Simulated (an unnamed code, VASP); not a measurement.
# Cross-check of MgS (Fm-3m) between VASP and the unnamed code

Wanted: the spread between two codes on one cell, functional and k mesh. The cell is taken from a series of runs on this material, whose earlier steps may have relaxed, scaled, displaced or heated it; both programs get it as it stands.

Main program and level: unnamed code; plane waves, with VASP 6.6.1 beside it; PBEsol.

The structure was built from a prototype and need not be the compound's stable phase.

## 1. Set-up

Symmetry: Fm-3m, No. 225, cubic system. The conventional cell has a = 5.182 Å, b = 5.182 Å, c = 5.182 Å, α = 90.00°, β = 90.00°, γ = 90.00°. Mg has 6 S at 2.59 Å nearest. S has 6 Mg at 2.59 Å nearest. Farther neighbours and most contacts between anions are not listed.

## 2. The unnamed code: relaxation of cell and atoms, PBEsol

The unnamed code runs on its default PAW (the set named soft_2) files.

The relaxed volume is the usual yardstick between codes: in a stiff, nearly cubic crystal its relative difference is about their pressure difference at one cell divided by the bulk modulus.

Contents of input.yaml:

```yaml
crystal:
  lattice:
    - [0.0, 2.5909902, 2.5909902]
    - [2.5909902, 0.0, 2.5909902]
    - [2.5909902, 2.5909902, 0.0]
  atoms:
    - { symbol: Mg, position: [0.0, 0.0, 0.0] }
    - { symbol: S, position: [0.5, 0.5, 0.5] }
basis:
  ecutwfc: 420
  xc_grid: 2
hamiltonian:
  xc: pbesol
kpoints:
  mp_grid: { grid: [9, 9, 9] }
scf:
  occupations: { method: fixed }
  max_iter: 100
relax:
  f_tol: 0.005
  max_steps: 60
  cell: {}
output:
  forces: true
  stress: true
checkpoint:
  write: "../cell.run"
  compress: false
  write_wavefunctions: false
  write_every: 100000
```

Command:

```console
> dft run input.yaml --threads 12 --pin off --max-ram 56524MiB --backend cuda --events-out ev --progress --plain --runs-dir out --max-vram 78GiB
```

Numbers of over 12 decimals in the logs are rounded to 6 here.

What it wrote:

```text
Engine: dft, aarch64-unknown-linux-gnu
[...]
Pseudopotential: Mg, paw, valence charge 10, recommended cutoff 420 eV (normal), Mg.paw
Pseudopotential: S, paw, valence charge 6, recommended cutoff 420 eV (normal), S.paw
Functional definition: PBEsol
[...]
Crystal: 2 atoms, lattice volume = 34.788 Å³
Basis set: ecut = 420 eV, 645 PW (Γ), exchange–correlation on 50×50×50 points (8 copies of the dense FFT grid, shifted against one another)
Bands: 12, of which v1, the nominal top of the filled ones, is band 8 counted from 1 (7 counted from 0)
[...]
Space group: Fm-3m (ITA 225), of the structure as read, at distance tolerance 3.3e-5 Å
k-points: 35 of 729
[...]
Functional: x = pbesol(κ = 0.804, μ = 0.123457), c = pbesol(β = 0.046)
SCF iter   1: F=—  HF=-2799.920494 eV  |F-HF|=—  |Δ(HF+E_count)|=         —  Δρ=4.21e-3  dr2=8.74e-3  ethr=1.77e-3  ⟨swp⟩=4.7  Hψ=2251  notcnv=0  defer=58
[...]
SCF 2 converged in 5 iterations: F = -2799.917832 eV  dr2 = 1.21e-11
relax step   2: F+E_penalty+E_count = -2799.91783245 eV  Δ(F+E_penalty+E_count) = -9.368e-11 eV  max|allowed force component| = 1.288e-29 eV/Å  Δτ_max = 0.0000 Å  P = +0.001 GPa  Ω = 34.788 Å³  stress [...]
basis re-selected at this cell: Δ(F+E_penalty+E_count) = -9.368e-11 eV, ΔP = +0.000 GPa vs the last step (what re-selecting the basis moved, of the pressure what is left beyond the Pulay correction th [...]
SCF converged after 5 iterations
Free energy (F): -2799.917832 eV
[...]
Fermi energy:    6.477540 eV
--- Per-component energies (eV) ---
[...]
--- Forces (eV/Å), atoms counted from 1 ---
[...]
--- Stress (GPa, compression-positive) ---
        0.001250      -0.000000      -0.000000
       -0.000000       0.001250       0.000000
        0.000000       0.000000       0.001250
  P = ⅓ Tr σ = 0.0012 GPa (0.012 kbar)
--- Band table (eV; the first three rows and the last of 35) ---
[...]
--- Relaxed structure (1 steps of the walk, 1 accepted, 1 SCFs on fresh bases) ---
[...]
```

It took 1 s on 1 × NVIDIA GB200 (shared by up to 2 runs) with 12 threads of Arm Neoverse V2, shared host; peak memory 1 GiB.

## 3. VASP: relaxation of cell and atoms, PBEsol

The same cell, functional and mesh now go to VASP, with its own data sets.

Lines of VASP's logs that name or quote its potential files are left out.

Contents of INCAR:

```
SYSTEM = MgS
PREC = Accurate
ENCUT = 600
EDIFF = 1E-07
NELM = 120
ISMEAR = 0
SIGMA = 0.01
LREAL = .FALSE.
ALGO = Normal
GGA = PS
NBANDS = 10
LORBIT = 11
LWAVE = .FALSE.
LCHARG = .FALSE.
ISIF = 3
IBRION = 2
NSW = 80
EDIFFG = -0.005
LASPH = .TRUE.
GGA_COMPAT = .FALSE.
NELMIN = 4
EFERMI = MIDGAP
```

Contents of POSCAR:

```
MgS
1.0
    0.0000000000      2.5909900000      2.5909900000
    2.5909900000      0.0000000000      2.5909900000
    2.5909900000      2.5909900000      0.0000000000
Mg S
1 1
Direct
    0.0000000000      0.0000000000      0.0000000000
    0.5000000000      0.5000000000      0.5000000000
```

Contents of KPOINTS:

```
Automatic mesh
0
Gamma
9 9 9
0 0 0
```

The projector-augmented-wave data sets are Mg and S (PBE family, release 64).

Command:

```console
> mpirun -np 1 vasp_std
```

What it wrote:

```text
[banner, memory and clock lines left out]
running    1 mpi-ranks, on    1 nodes
 distrk:  each k-point on    1 cores,    1 groups
 distr:  one band on    1 cores,    1 groups

 POSCAR found type information on POSCAR MgS
 POSCAR found :  2 types and       2 ions
|                                                                             |
|               ----> ADVICE to this user running VASP <----                  |
|                                                                             |
|     You enforced a specific xc type in the INCAR file but a different       |
|     [... a line on the potential file left out ...]
|     I HOPE YOU KNOW WHAT YOU ARE DOING!                                     |
|                                                                             |

 LDA part: xc-table for (Slater+PW92), standard interpolation
 POSCAR, INCAR and KPOINTS ok, starting setup
 FFT: planning ... GRIDC
 FFT: planning ... GRID_SOFT
 FFT: planning ... GRID
 WAVECAR not read
 entering main loop
       N       E                     dE             d eps       ncg     rms          rms(c)
DAV:   1     0.244327207479E+02    0.24433E+02   -0.38539E+03   716   0.727E+02
DAV:   2    -0.791341360516E+01   -0.32346E+02   -0.31190E+02   904   0.112E+02
DAV:   3    -0.943288082952E+01   -0.15195E+01   -0.15149E+01   846   0.260E+01
DAV:   4    -0.944229609143E+01   -0.94153E-02   -0.94136E-02   848   0.239E+00
DAV:   5    -0.944236606289E+01   -0.69971E-04   -0.69971E-04   856   0.205E-01    0.416E+00
DAV:   6    -0.911930505249E+01    0.32306E+00   -0.71026E-01   752   0.353E+00    0.314E+00
DAV:   7    -0.907846991148E+01    0.40835E-01   -0.18851E-01   820   0.197E+00    0.193E+00
DAV:   8    -0.907588502335E+01    0.25849E-02   -0.99356E-03   764   0.626E-01    0.712E-01
DAV:   9    -0.907569253783E+01    0.19249E-03   -0.47158E-04   788   0.132E-01    0.297E-01
DAV:  10    -0.907568527258E+01    0.72653E-05   -0.12506E-04   772   0.538E-02    0.164E-02
DAV:  11    -0.907568619937E+01   -0.92680E-06   -0.15165E-06   872   0.847E-03    0.158E-02
DAV:  12    -0.907568606643E+01    0.13294E-06   -0.15268E-07   688   0.231E-03    0.443E-03
DAV:  13    -0.907568597569E+01    0.90739E-07   -0.73354E-08   398   0.124E-03
   1 F= -.90756860E+01 E0= -.90756860E+01  d E =-.907569E+01
 curvature:   0.00 expect dE= 0.000E+00 dE for cont linesearch  0.000E+00
 trial: gam= 0.00000 g(F)=  0.157E-61 g(S)=  0.101E-03 ort = 0.000E+00 (trialstep = 0.100E+01)
 search vector abs. value=  0.101E-03
 bond charge predicted
       N       E                     dE             d eps       ncg     rms          rms(c)
DAV:   1    -0.907593061282E+01   -0.24455E-03   -0.39617E-03   714   0.342E-01    0.109E-01
DAV:   2    -0.907574377629E+01    0.18684E-03   -0.47813E-04   740   0.102E-01    0.363E-02
DAV:   3    -0.907572466674E+01    0.19110E-04   -0.11437E-04   762   0.522E-02    0.253E-02
DAV:   4    -0.907572470970E+01   -0.42964E-07   -0.92232E-07   788   0.704E-03
   2 F= -.90757247E+01 E0= -.90757247E+01  d E =-.387340E-04
 trial-energy change:   -0.000039  1 .order   -0.000038   -0.000101    0.000025
 step:   0.8079(harm=  0.8033)  dis= 0.00000  next Energy=    -9.075727 (dE=-0.411E-04)
 reached required accuracy - stopping structural energy minimisation
```

From OUTCAR (step 3):

```text
ion  position               nearest neighbor table
   1  0.000  0.000  0.000-   2 2.59   2 2.59   2 2.59   2 2.59   2 2.59   2 2.59
   2  0.500  0.500  0.500-   1 2.59   1 2.59   1 2.59   1 2.59   1 2.59   1 2.59

  LATTYP: Found a face centered cubic cell.
 ALAT       =     5.1819800000

 Subroutine GETGRP returns: Found 48 space group operations
 (whereof 48 operations were pure point group operations)

The static configuration has the point symmetry O_h .

 Found     35 irreducible k-points:

   k-points           NKPTS =     35   k-points in BZ     NKDIM =     35   number of bands    NBANDS=     10

   dimension x,y,z NGX =    30 NGY =   30 NGZ =   30
   dimension x,y,z NGXF=    60 NGYF=   60 NGZF=   60

   ENCUT  =  600.0 eV  44.10 Ry    6.64 a.u.   7.32  7.32  7.32*2*pi/ulx,y,z

   NELECT =       8.0000    total number of electrons

 k-points in reciprocal lattice and weights: Automatic mesh
   0.00000000  0.00000000  0.00000000       0.001
   0.11111111  0.00000000  0.00000000       0.011
   0.22222222  0.00000000  0.00000000       0.011
   0.33333333  0.00000000  0.00000000       0.011
   0.44444444  0.00000000  0.00000000       0.011
   0.11111111  0.11111111  0.00000000       0.008
   0.22222222  0.11111111  0.00000000       0.033
   0.33333333  0.11111111  0.00000000       0.033
   0.44444444  0.11111111  0.00000000       0.033
[...]
-0.33333333  0.44444444  0.11111111       0.033
  -0.33333333  0.44444444  0.22222222       0.033

 average (electrostatic) potential at core
       1 -36.3779       2 -86.0858

 E-fermi :   5.2430

 k-point     1 :       0.0000    0.0000    0.0000
  band No.  band energies     occupation
      1      -8.9601      2.00000
      2       3.8098      2.00000
      3       3.8098      2.00000
      4       3.8098      2.00000
      5       7.5219      0.00000
      6      11.6543      0.00000
      7      11.6543      0.00000
      8      11.6543      0.00000
      9      14.1377      0.00000
    ...

 k-point     2 :       0.1111    0.0000    0.0000
  band No.  band energies     occupation
      1      -8.8359      2.00000
      2       2.9183      2.00000
      3       3.7243      2.00000
      4       3.7243      2.00000
      5       8.2081      0.00000
      6      11.3634      0.00000
      7      11.8781      0.00000
      8      11.8781      0.00000
      9      13.5687      0.00000
    ...

 k-point     3 :       0.2222    0.0000    0.0000
  band No.  band energies     occupation
      1      -8.4906      2.00000
      2       1.3191      2.00000
      3       3.5263      2.00000
      4       3.5263      2.00000
      5       8.7233      0.00000
      6      11.7287      0.00000
      7      11.7287      0.00000
      8      11.7851      0.00000
      9      13.7487      0.00000
    ...

  Total        0.0091448      0.0091448      0.0091448     -0.0000000     -0.0000000      0.0000000
  in kB        0.4223093      0.4223093      0.4223093     -0.0000000     -0.0000000      0.0000000
  external PRESSURE =       0.4223093 kB  Pullay stress =       0.0000000 kB

  energy-cutoff  :      600.00
  volume of cell :       34.69
      direct lattice vectors                 reciprocal lattice vectors
    -0.000000000  2.588655708  2.588655708    -0.193150444  0.193150444  0.193150444
     2.588655708 -0.000000000  2.588655708     0.193150444 -0.193150444  0.193150444
     2.588655708  2.588655708 -0.000000000     0.193150444  0.193150444 -0.193150444

 POSITION                                       TOTAL-FORCE (eV/Angst)
 -----------------------------------------------------------------------------------
      2.58866      2.58866     -0.00000         0.000000     -0.000000      0.000000
      2.58866      2.58866      2.58866        -0.000000      0.000000     -0.000000
 -----------------------------------------------------------------------------------
    total drift:                               -0.000000     -0.000000      0.000000

  FREE ENERGIE OF THE ION-ELECTRON SYSTEM (eV)
  ---------------------------------------------------
  free  energy   TOTEN  =        -9.0757247097 eV

  energy  without entropy=       -9.0757247097  energy(sigma->0) =       -9.07572471

 reached required accuracy - stopping structural energy minimisation

 total charge
# of ion       s       p       d       tot
------------------------------------------
    1        0.139   0.132   0.041   0.312
    2        1.308   2.486   0.000   3.794
--------------------------------------------------
tot          1.447   2.618   0.041   4.106

[... 3 further parts left out ...]
```

CONTCAR:

```
MgS
   1.00000000000000
    -0.0000000000000000    2.5886557080320101    2.5886557080320101
     2.5886557080320101   -0.0000000000000000    2.5886557080320101
     2.5886557080320101    2.5886557080320101   -0.0000000000000000
  Mg              S
     1     1
Direct
     0.0000000000000000    0.0000000000000000    1.0000000000000000
     0.5000000000000000    0.5000000000000000    0.5000000000000000
```

The PAW data sets were made with PBE, which is usual practice but a small mismatch for other functionals. The run keeps the 48 symmetry operations of its start, so it cannot find a distortion of lower symmetry.

## 4. Differences

Known differences besides the potentials themselves: fixed occupations in the unnamed code, narrow Gaussian smearing in VASP; the data sets hold 16 valence electrons in the unnamed code (on its default PAW (the set named soft_2) files) and 8 in VASP; the cutoff is 420 eV in the unnamed code and 600 eV in VASP; the unnamed code makes its cores anew for this functional, VASP keeps those of its PBE data sets; the unnamed code adds a Pulay correction to the stress that steers its cell, VASP none. Total energies have different zeros and are not compared.

Compared:

```
                                         quantity  unnamed  VASP  difference
                                      volume (Å³)   34.79  34.69     +0.27 %
edge a after relaxation, in the typed setting (Å)   3.664  3.661     +0.09 %
```

## 5. What came out

```json
{
  "difference in volume (relaxation of cell and atoms, PBEsol)": "0.27 %"
}
```

The difference in volume is 0.27 % (relaxation of cell and atoms, PBEsol), within the 1.2 % picked in this series as the mark of a large difference, as far as the stopping tolerances let one tell. The data sets hold unlike numbers of valence electrons (16 in the unnamed code and 8 in VASP), so part of the differences may come from the potentials. Such differences can come from data sets, numerical settings and the points named under the comparisons, not from the functional's error against experiment.

[Lines on the potential files, build, host, timing and source positions are cut from VASP's logs without a mark.]

[Logs are printed without paths, hosts, clocks, repeated set-up lines and the standing remarks that a program may print on its own settings, such as how far it seeks lower states.]

[Hosts, paths, dates, database ids (printed as entryN), source tags and the programs' standing remarks are cut or masked in the printed files.]

[VASP runs that did not converge can be left out without a line of their own.]
